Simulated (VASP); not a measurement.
```
AuCu3
1.0
    3.67071     0.00000     0.00000
    0.00000     3.76028     0.00000
    0.00000     0.00000     3.84111
Cu Au
3 1
Direct
  0.00000   0.50000   0.50000
  0.50000   0.00000   0.50000
  0.50000   0.50000   0.00000
  0.02054   0.00000   0.00000
```

These are PBE GGA, VASP's PBE PAW potentials (set 64) (plane waves; VASP 6.6.1) values and carry that method's errors. Run with 400 eV cut-off, 8×7×7 Γ-centred mesh, first-order Methfessel-Paxton smearing of 0.10 eV, potentials Cu Au.

Task: Give the stress tensor in GPa (positive for a compressed cell).

Result: 
```
3.81  0.00  0.00
0.00  3.10  0.00
0.00  0.00  1.93
```
The pressure is its mean diagonal, 2.94 GPa.

The compound is Cu3Au in the L1_2 structure. The cell was not relaxed at this level, atoms are displaced from their ideal sites.
